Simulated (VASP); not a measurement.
# CeC (Fm-3m) in VASP: single point with PBE

Aim: the single point of CeC with PBE.

Program: VASP 6.6.1. These are calculated values, not measurements. Logs are shortened: lines on timing, memory, paths and dates and some standing lists are left out, and cuts for length are marked.

## 1. The crystal as given

Symmetry: Fm-3m, No. 225, cubic system. The conventional cell has a = 5.192 Å, b = 5.192 Å, c = 5.192 Å, α = 90.00°, β = 90.00°, γ = 90.00°. Around Ce (site symmetry m-3m) lie 6 C at 2.60 Å. Around C (site symmetry m-3m) lie 6 Ce at 2.60 Å.

The cell comes from a database or a generator and needn't be the stable form of this composition.

## 2. Single point, PBE, collinear spin, typed start

INCAR reads:

```
  PREC = Accurate
  ENCUT = 520
  EDIFF = 1E-6
  ISMEAR = -1
  SIGMA = 0.08
  LREAL = False
  LASPH = True
  NELM = 150
  ALGO = Normal
  ISIF = 2
  LWAVE = False
  LCHARG = False
  ISPIN = 2
  MAGMOM = 1 0
  LORBIT = 11
  LMAXMIX = 6
  GGA = PE
  NBANDS = 19
```

KPOINTS reads:

```
regular mesh
0
Gamma
  12 12 12
```

POSCAR reads:

```
CeC
1.0
    0.0000000000      2.5960195236      2.5960195236
    2.5960195236      0.0000000000      2.5960195236
    2.5960195236      2.5960195236      0.0000000000
Ce C
1 1
Direct
    0.0000000000      0.0000000000      0.0000000000
    0.5000000000      0.5000000000      0.5000000000
```

Potentials or basis: VASP PAW PBE potentials, release 64 (Ce, C).

On the command line:

```console
$ cat potpaw_PBE.64/Ce/POTCAR potpaw_PBE.64/C/POTCAR > POTCAR
$ mpirun -np 1 vasp_std > vasp.out
```

OUTCAR:

```text
PREC = Accurate
   ENCUT = 520
   EDIFF = 1E-6
   ISMEAR = -1
   LREAL = False
   LASPH = True
   NELM = 150
   ISIF = 2
   ISPIN = 2
   LORBIT = 11
   GGA = PE

 ion  position               nearest neighbor table
   1  0.000  0.000  0.000-   2 2.60   2 2.60   2 2.60   2 2.60   2 2.60   2 2.60
   2  0.500  0.500  0.500-   1 2.60   1 2.60   1 2.60   1 2.60   1 2.60   1 2.60

  LATTYP: Found a face centered cubic cell.
 ALAT       =     5.1920390472

  Lattice vectors:

 A1 = (   0.0000000000,   2.5960195236,   2.5960195236)
 A2 = (   2.5960195236,   0.0000000000,   2.5960195236)
 A3 = (   2.5960195236,   2.5960195236,   0.0000000000)

Analysis of symmetry for initial positions (statically):
=====================================================================
 Subroutine PRICEL returns:
 Original cell was already a primitive cell.

 Routine SETGRP: Setting up the symmetry group for a
 face centered cubic supercell.

 Subroutine GETGRP returns: Found 48 space group operations
 (whereof 48 operations were pure point group operations)
 out of a pool of 48 trial point group operations.

The static configuration has the point symmetry O_h .

Analysis of symmetry for dynamics (positions and initial velocities):
=====================================================================
 Subroutine PRICEL returns:
 Original cell was already a primitive cell.

 Routine SETGRP: Setting up the symmetry group for a
 face centered cubic supercell.

 Subroutine GETGRP returns: Found 48 space group operations
 (whereof 48 operations were pure point group operations)
 out of a pool of 48 trial point group operations.

The dynamic configuration has the point symmetry O_h .

Analysis of structural, dynamic, and magnetic symmetry:
=====================================================================
 Subroutine PRICEL returns:
 Original cell was already a primitive cell.

 Routine SETGRP: Setting up the symmetry group for a
 face centered cubic supercell.

 Subroutine GETGRP returns: Found 48 space group operations
 (whereof 48 operations were pure point group operations)
 out of a pool of 48 trial point group operations.

The overall configuration has the point symmetry O_h .

 Subroutine INISYM returns: Found 48 space group operations
 (whereof 48 operations are pure point group operations),
 and found     1 'primitive' translations

----------------------------------------------------------------------------------------

                                     Primitive cell

  volume of cell :      34.9908

  direct lattice vectors                    reciprocal lattice vectors
     0.000000000  2.596019524  2.596019524    -0.192602558  0.192602558  0.192602558
     2.596019524  0.000000000  2.596019524     0.192602558 -0.192602558  0.192602558
     2.596019524  2.596019524  0.000000000     0.192602558  0.192602558 -0.192602558

  length of vectors
     3.671326018  3.671326018  3.671326018     0.333597416  0.333597416  0.333597416

  position of ions in fractional coordinates (direct lattice)
     0.000000000  0.000000000  0.000000000
     0.500000000  0.500000000  0.500000000

  ion indices of the primitive-cell ions
   primitive index   ion index
                 1           1
                 2           2

----------------------------------------------------------------------------------------

 KPOINTS: regular mesh

Automatic generation of k-mesh.
 Grid dimensions read from file:
 generate k-points for:   12   12   12

 Generating k-lattice:

  Cartesian coordinates                     Fractional coordinates (reciprocal lattice)
    -0.016050213  0.016050213  0.016050213     0.083333333  0.000000000  0.000000000
     0.016050213 -0.016050213  0.016050213     0.000000000  0.083333333  0.000000000
     0.016050213  0.016050213 -0.016050213     0.000000000  0.000000000  0.083333333

  Length of vectors
     0.027799785  0.027799785  0.027799785

  Shift w.r.t. Gamma in fractional coordinates (k-lattice)
     0.000000000  0.000000000  0.000000000

 Subroutine IBZKPT returns following result:
 ===========================================

 Found     72 irreducible k-points:

 Following reciprocal coordinates:
            Coordinates               Weight
  0.000000  0.000000  0.000000      1.000000
  0.083333  0.000000  0.000000      8.000000
  0.166667  0.000000  0.000000      8.000000
  0.250000  0.000000  0.000000      8.000000
  0.333333  0.000000  0.000000      8.000000
  0.416667  0.000000  0.000000      8.000000
[... 16 lines left out ...]
  0.500000  0.166667  0.000000     24.000000
 -0.416667  0.166667  0.000000     24.000000
 [... further k-points ...]
   k-points           NKPTS =     72   k-points in BZ     NKDIM =     72   number of bands    NBANDS=     19
   number of dos      NEDOS =    301   number of ions     NIONS =      2
   total plane-waves  NPLWV =  21952
   dimension x,y,z NGX =    28 NGY =   28 NGZ =   28
   dimension x,y,z NGXF=    56 NGYF=   56 NGZF=   56
   ions per type =               1   1
   NGX,Y,Z   is equivalent  to a cutoff of  12.68, 12.68, 12.68 a.u.
   NGXF,Y,Z  is equivalent  to a cutoff of  25.36, 25.36, 25.36 a.u.
 SYSTEM =  unknown system
   PREC   = accura    normal or accurate (medium, high low for compatibility)
   ISTART =      0    job   : 0-new  1-cont  2-samecut
   ICHARG =      2    charge: 1-file 2-atom 10-const
   ISPIN  =      2    spin polarized calculation?
   LNONCOLLINEAR =      F non collinear calculations
   LSORBIT =      F    spin-orbit coupling
   LASPH  =      T    aspherical Exc in radial PAW
   ENCUT  =  520.0 eV  38.22 Ry    6.18 a.u.   6.83  6.83  6.83*2*pi/ulx,y,z
   NELM   =    150;   NELMIN=  2; NELMDL= -5     # of ELM steps
   EDIFF  = 0.1E-05   stopping-criterion for ELM
   LREAL  =      F    real-space projection
   EDIFFG = 0.1E-04   stopping-criterion for IOM
   NSW    =      0    number of steps for IOM
   IBRION =     -1    ionic relax: 0-MD 1-quasi-New 2-CG
   NFREE  =      0    steps in history (QN), initial steepest desc. (CG)
   ISIF   =      2    stress and relaxation
   ISYM   =      2    0-nonsym 1-usesym 2-fastsym
   POTIM  = 0.5000    time-step for ionic-motion
   TEBEG  =    0.0;   TEEND  =   0.0 temperature during run
   PSTRESS=    0.0 pullay stress
   NELECT =      16.0000    total number of electrons
   NUPDOWN=      -1.0000    fix difference up-down
   EMIN   =  10.00;   EMAX   =-10.00  energy-range for DOS
   EFERMI =   0.00;   METHOD = LEGACY
   ISMEAR =    -1;   SIGMA  =   0.08  broadening in eV -4-tet -1-fermi 0-gaus
   EFERMI_NEDOS =   21; number of points for ismear=-14 and -15
   IALGO  =     38    algorithm
   IMIX   =      4    mixing-type and parameters
     AMIX     =   0.40;   BMIX     =  1.00
     AMIX_MAG =   1.60;   BMIX_MAG =  1.00
  volume/ion in A,a.u.               =      17.50       118.06
  Fermi-wavevector in a.u.,A,eV,Ry     =   1.261237  2.383393 21.643060  1.590720
  Thomas-Fermi vector in A             =   2.394707
   LORBIT       =     11    0 simple, 1 ext, 2 COOP (PROOUT), +10 PAW based schemes
   GGA     = PE    functional components
   LHFCALC =     F    Hartree Fock is set to
   AEXX    =    0.0000 exact exchange contribution
   IVDW    =     0    specifies the selected vdW correction
   LEPSILON=     F    determine dielectric tensor
   LRPA    =     F    only Hartree local field effects (RPA)
 spin polarized calculation
  energy-cutoff  :      520.00
  volume of cell :       34.99
 maximum number of plane-waves:       960
   NGX = 13   NGY = 13   NGZ = 13

 number of electron      16.0000000 magnetization       0.0000246

 number of electron      16.0000000 magnetization      -0.0000565

 Free energy of the ion-electron system (eV)
  ---------------------------------------------------
  ext. energy  EPLUGINS =         0.00000000
  ---------------------------------------------------
  free energy    TOTEN  =       -15.28094467 eV

  energy without entropy =      -15.24252343  energy(sigma->0) =      -15.26173405

 E-fermi :   7.3676     XC(G=0): -11.2641

 val. band max:        7.3627104212   @ k =   0.2500   0.2500   0.0000
 cond. band min:       7.3903385778   @ k =   0.4167   0.3333   0.0833
 fundamental gap:      0.0276281566
 Fermi energy:         7.3676499315

 spin component 1

 k-point     1 :       0.0000    0.0000    0.0000
  band No.  band energies     occupation
      1     -26.5751      1.00000
      2      -8.5766      1.00000
      3      -8.5766      1.00000
      4      -8.5766      1.00000
      5      -1.7278      1.00000
      6       6.7626      0.99948
[... 11 lines left out ...]
     18      10.3065      0.00000
     19      11.7124      0.00000
[... 485 lines left out ...]
 k-point    24 :      -0.4167    0.1667    0.0000
  band No.  band energies     occupation
      1     -26.3492      1.00000
      2     -10.1440      1.00000
      3      -9.0296      1.00000
      4      -8.7725      1.00000
      5       0.1046      1.00000
      6       4.7319      1.00000
[... 11 lines left out ...]
     18      13.1883      0.00000
     19      16.2366      0.00000

 [... further k-points ...]

 spin component 2

 k-point     1 :       0.0000    0.0000    0.0000
  band No.  band energies     occupation
      1     -26.5751      1.00000
      2      -8.5766      1.00000
      3      -8.5766      1.00000
      4      -8.5766      1.00000
      5      -1.7278      1.00000
      6       6.7626      0.99948
[... 11 lines left out ...]
     18      10.3065      0.00000
     19      11.7124      0.00000
[... 485 lines left out ...]
 k-point    24 :      -0.4167    0.1667    0.0000
  band No.  band energies     occupation
      1     -26.3492      1.00000
      2     -10.1440      1.00000
      3      -9.0297      1.00000
      4      -8.7725      1.00000
      5       0.1047      1.00000
      6       4.7319      1.00000
[... 11 lines left out ...]
     18      13.1883      0.00000
     19      16.2366      0.00000

 [... further k-points ...]

------------------------ aborting loop because EDIFF is reached ----------------------------------------

  FORCE on cell =-STRESS in cart. coord.  units (eV):
  Direction    XX          YY          ZZ          XY          YZ          ZX
  --------------------------------------------------------------------------------------
  -------------------------------------------------------------------------------------
  Total       -0.0028952     -0.0028952     -0.0028952      0.0000000      0.0000000      0.0000000
  in kB       -0.1325659     -0.1325659     -0.1325659      0.0000000      0.0000000      0.0000000
  external PRESSURE =      -0.1325659 kB  Pullay stress =       0.0000000 kB

 VOLUME and BASIS-vectors are now :
 -----------------------------------------------------------------------------
  energy-cutoff  :      520.00
  volume of cell :       34.99
      direct lattice vectors                 reciprocal lattice vectors
     0.000000000  2.596019524  2.596019524    -0.192602558  0.192602558  0.192602558
     2.596019524  0.000000000  2.596019524     0.192602558 -0.192602558  0.192602558
     2.596019524  2.596019524  0.000000000     0.192602558  0.192602558 -0.192602558

 POSITION                                       TOTAL-FORCE (eV/Angst)
 -----------------------------------------------------------------------------------
      0.00000      0.00000      0.00000         0.000000      0.000000      0.000000
      2.59602      2.59602      2.59602        -0.000000     -0.000000     -0.000000
 -----------------------------------------------------------------------------------
    total drift:                                0.000000      0.000000      0.000000

  FREE ENERGIE OF THE ION-ELECTRON SYSTEM (eV)
  ---------------------------------------------------
  free  energy   TOTEN  =       -15.2809446655 eV

  energy  without entropy=      -15.2425234297  energy(sigma->0) =      -15.26173405

 total charge

# of ion       s       p       d       f       tot
--------------------------------------------------
    1        2.042   5.740   1.013   0.865   9.660
    2        0.912   1.362   0.000   0.000   2.274
--------------------------------------------------
tot          2.953   7.102   1.013   0.865  11.934

 magnetization (x)

# of ion       s       p       d       f       tot
--------------------------------------------------
    1       -0.000  -0.000  -0.000  -0.000  -0.000
    2        0.000   0.000   0.000   0.000   0.000
--------------------------------------------------
tot         -0.000   0.000  -0.000  -0.000  -0.000
```

It took 82 s on 1 thread of Intel Xeon 6975P-C (Granite Rapids), shared host; peak memory 0.24 GiB.

Results:

```
Free energy                                           : -15.2809 eV
Pressure                                              : 0.0 GPa
Band gap on the k mesh                                : none (metal or under the smearing width)
Net moment                                            : 0.00 μB per cell
Valence electrons inside the program's atomic spheres : Ce 9.66; C 2.27
```

Caveat: the magnetic or orbital state may not be the lowest; spin-orbit coupling is left out, which moves the levels of the heavy elements; without U or exact exchange the f levels are misplaced, which can close gaps and shift moments and volumes. The state reached can hang on the start; a lower one may exist.
